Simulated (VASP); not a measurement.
VASP runs on SnS (space group Cmcm) share one base input (PBEsol GGA, plane waves, VASP's PBE PAW potentials (set 64)) and change the settings named in each case.

**KPOINTS**
```
Automatic mesh
0
Gamma
6 6 6
0 0 0
```

### INCAR
```
SYSTEM = SnS
PREC = Accurate
ENCUT = 300
EDIFF = 1E-6
NELM = 100
ALGO = Normal
LREAL = .FALSE.
LASPH = .TRUE.
ISMEAR = -1
SIGMA = 0.05
GGA = PS
LMAXMIX = 4
LWAVE = .FALSE.
LCHARG = .FALSE.
ISIF = 2
```

POSCAR:
```
SnS
1.0
  2.0857150000  -6.0149030000   0.0000000000
  2.0857150000   6.0149030000   0.0000000000
  0.0000000000   0.0000000000   4.1713080000
Sn S
2 2
Cart
  2.0857150000  -4.4724412747   3.1284810000
  2.0857150000   4.4724412747   1.0428270000
  2.0857150000  -1.8510262492   3.1284810000
  2.0857150000   1.8510262492   1.0428270000
```

POTCAR, in this order: Sn_d S (PBE.64 set). Program: vasp_std.

```
change                                                                                                                                      E(σ→0) (eV/atom)  pressure (GPa)
------------------------------------------------------------------------------------------------------------------------------------------  ----------------  --------------
base run                                                                                                                                             -4.7453           -4.87
GGA removed, POTCAR Sn_d S (LDA.64 set)                                                                                                              -4.9832             [?]
GGA_COMPAT = .FALSE., LNONCOLLINEAR = .TRUE., LSORBIT = .TRUE., MAGMOM = 0.0 0.0 0.0 0.0 0.0 0.0 0.0 0.0 0.0 0.0 0.0 0.0, program vasp_ncl           -4.7659             [?]
KPOINTS 3×3×3 Γ-centred mesh                                                                                                                         -4.7446           -4.72
```

**Question.** Some entries are withheld; supply them.

**Answer.** 
- GGA_COMPAT = .FALSE., LNONCOLLINEAR = .TRUE., LSORBIT = .TRUE., MAGMOM = 0.0 0.0 0.0 0.0 0.0 0.0 0.0 0.0 0.0 0.0 0.0 0.0, program vasp_ncl, pressure (GPa): -4.89
- GGA removed, POTCAR Sn_d S (LDA.64 set), pressure (GPa): -6.23

Energies of different potentials or functionals have different zeros.  Unless said otherwise, spin-orbit coupling is left out, though it shifts the bands of the heavy elements here. At 300 eV the pressure can carry a Pulay error.

Left out are runs that ran out of time, are held back, or changed the cell or the kind of run, fixed moments of cells without a moment, rows past the twelfth, gaps on odd meshes, pressures of charged cells and columns that move by less than the noise.

The structure comes from a computed database's SnS entry; how it stands against other phases isn't given here. The cell was not relaxed at this level, its lattice was scaled by up to 2.5 %.
